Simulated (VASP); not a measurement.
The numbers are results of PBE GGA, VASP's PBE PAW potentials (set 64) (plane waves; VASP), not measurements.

Input for VASP

**KPOINTS**
```
kpoints
0
Gamma
  6 6 6
0 0 0
```

**INCAR**
```
# general
SYSTEM =Sr3Pt
PREC   =Accurate
ENCUT  =300
LREAL  =.False.
LASPH  =.True.

# electronic loop
EDIFF  =1E-6
NELM   =100
ALGO   =Normal
LMAXMIX=6

# smearing
ISMEAR =0
SIGMA  =0.05

# functional
GGA    =PE

# ions
ISIF   =2

# output
LWAVE  =.False.
LCHARG =.False.
```

### POSCAR
```
Sr3Pt
1
    5.2683500000     0.0000000000     0.0000000000
    0.0000000000     5.2683500000     0.0000000000
    0.0000000000     0.0000000000     5.2683500000
Sr Pt
3 1
Direct
  0.0000000000   0.5000000000   0.5000000000
  0.5000000000   0.5000000000   0.0000000000
  0.5000000000   0.0000000000   0.5000000000
  0.0000000000   0.0000000000   0.0000000000
```

POTCAR, in this order: Sr_sv Pt (PBE.64 set). Program: vasp_std.

Output of the run:

OSZICAR:
```
       N       E                     dE             d eps       ncg     rms          rms(c)
DAV:   1     0.182374206602E+03    0.18237E+03   -0.14685E+04  1008   0.961E+02
DAV:   2     0.547587269169E+01   -0.17690E+03   -0.17466E+03  1168   0.253E+02
DAV:   3    -0.109752255093E+02   -0.16451E+02   -0.16373E+02  1680   0.540E+01
DAV:   4    -0.115991867799E+02   -0.62396E+00   -0.62339E+00  1344   0.108E+01
DAV:   5    -0.116154767273E+02   -0.16290E-01   -0.16284E-01  1488   0.163E+00    0.231E+01
DAV:   6    -0.115015166754E+02    0.11396E+00   -0.35589E-01  1176   0.324E+00    0.128E+01
DAV:   7    -0.114917994141E+02    0.97173E-02   -0.72094E-01  1272   0.313E+00    0.365E+00
DAV:   8    -0.114406589955E+02    0.51140E-01   -0.41235E-01  1216   0.240E+00    0.537E-01
DAV:   9    -0.114426704960E+02   -0.20115E-02   -0.19114E-02  1416   0.465E-01    0.304E-01
DAV:  10    -0.114427458661E+02   -0.75370E-04   -0.12464E-03  1256   0.163E-01    0.890E-02
DAV:  11    -0.114428236674E+02   -0.77801E-04   -0.11307E-04  1456   0.561E-02    0.189E-02
DAV:  12    -0.114428311283E+02   -0.74609E-05   -0.69444E-06  1112   0.152E-02    0.499E-03
DAV:  13    -0.114428311147E+02    0.13619E-07   -0.85813E-07   888   0.580E-03
   1 F= -.11442831E+02 E0= -.11441666E+02  d E =-.233065E-02
```

File OUTCAR:
```
------------------------ aborting loop because EDIFF is reached ----------------------------------------
  FORCE on cell =-STRESS in cart. coord.  units (eV):
  Direction    XX          YY          ZZ          XY          YZ          ZX
  --------------------------------------------------------------------------------------
  Total       -1.6230018     -1.6230018     -1.6230018      0.0000000      0.0000000     -0.0000000
  in kB      -17.7830281    -17.7830281    -17.7830281      0.0000000      0.0000000     -0.0000000
  external PRESSURE =     -17.7830281 kB  Pullay stress =       0.0000000 kB
  volume of cell :      146.23
      direct lattice vectors                 reciprocal lattice vectors
     5.268350000  0.000000000  0.000000000     0.189812750  0.000000000  0.000000000
     0.000000000  5.268350000  0.000000000     0.000000000  0.189812750  0.000000000
     0.000000000  0.000000000  5.268350000     0.000000000  0.000000000  0.189812750
 POSITION                                       TOTAL-FORCE (eV/Angst)
 -----------------------------------------------------------------------------------
      0.00000      2.63417      2.63417         0.000000      0.000000      0.000000
      2.63417      2.63417      0.00000         0.000000      0.000000      0.000000
      2.63417      0.00000      2.63417         0.000000      0.000000      0.000000
      0.00000      0.00000      0.00000         0.000000      0.000000      0.000000
 -----------------------------------------------------------------------------------
    total drift:                                0.000000      0.000000     -0.000000
  FREE ENERGIE OF THE ION-ELECTRON SYSTEM (eV)
  ---------------------------------------------------
  free  energy   TOTEN  =       -11.4428311147 eV

  energy  without entropy=      -11.4405004639  energy(sigma->0) =      -11.44166579
```
(Selected blocks of OUTCAR.)

**OUTCAR**
```
 val. band max:        2.9982960006   @ k =   0.5000   0.5000   0.3333

 cond. band min:       3.0747856471   @ k =   0.5000   0.3333   0.1667


 Fermi energy:         3.0127692836

 k-point     1 :       0.0000    0.0000    0.0000
  band No.  band energies     occupation
      1     -33.2359      2.00000
      2     -33.1533      2.00000
      3     -33.1533      2.00000
      4     -15.4746      2.00000
      5     -15.4746      2.00000
      6     -15.4746      2.00000
      7     -15.1325      2.00000
      8     -15.1325      2.00000
      9     -15.1325      2.00000
     10     -15.0002      2.00000
     11     -15.0002      2.00000
     12     -15.0002      2.00000
     13      -1.5454      2.00000
     14       0.7306      2.00000
     15       0.7306      2.00000
     16       0.9997      2.00000
     17       0.9997      2.00000
     18       0.9997      2.00000
     19       1.2258      2.00000
     20       4.1434      0.00000
     21       4.1434      0.00000
     22       4.1434      0.00000
     23       4.3454      0.00000
     24       4.3454      0.00000

 k-point     2 :       0.1667    0.0000    0.0000
  band No.  band energies     occupation
      1     -33.2310      2.00000
      2     -33.1582      2.00000
      3     -33.1533      2.00000
      4     -15.4575      2.00000
      5     -15.4575      2.00000
      6     -15.4477      2.00000
      7     -15.1392      2.00000
      8     -15.1392      2.00000
      9     -15.1353      2.00000
     10     -15.0371      2.00000
     11     -15.0124      2.00000
     12     -15.0124      2.00000
     13      -1.3494      2.00000
     14       0.7876      2.00000
     15       0.7917      2.00000
     16       1.0210      2.00000
     17       1.0393      2.00000
     18       1.0393      2.00000
     19       1.3292      2.00000
     20       3.6263      0.00000
     21       4.0878      0.00000
     22       4.0878      0.00000
     23       4.1335      0.00000
     24       4.4860      0.00000
...
```

The run gives a metal: the number of filled bands changes from k-point to k-point. The "val. band max" and "cond. band min" lines are only the mesh's levels next to the Fermi energy, not the edges of a gap.

At this cut-off the stress carries a Pulay error, which pulls relaxed volumes low.  Unless said otherwise, spin-orbit coupling is left out, though it shifts the bands of the heavy elements here.

The structure was generated: Sr3Pt was put into an ordered model structure, which need not be its known phase. The cell was not relaxed at this level. The run is one of a series of settings (KPOINTS 6×6×6 Γ-centred mesh against the base run), some of them coarse on purpose.
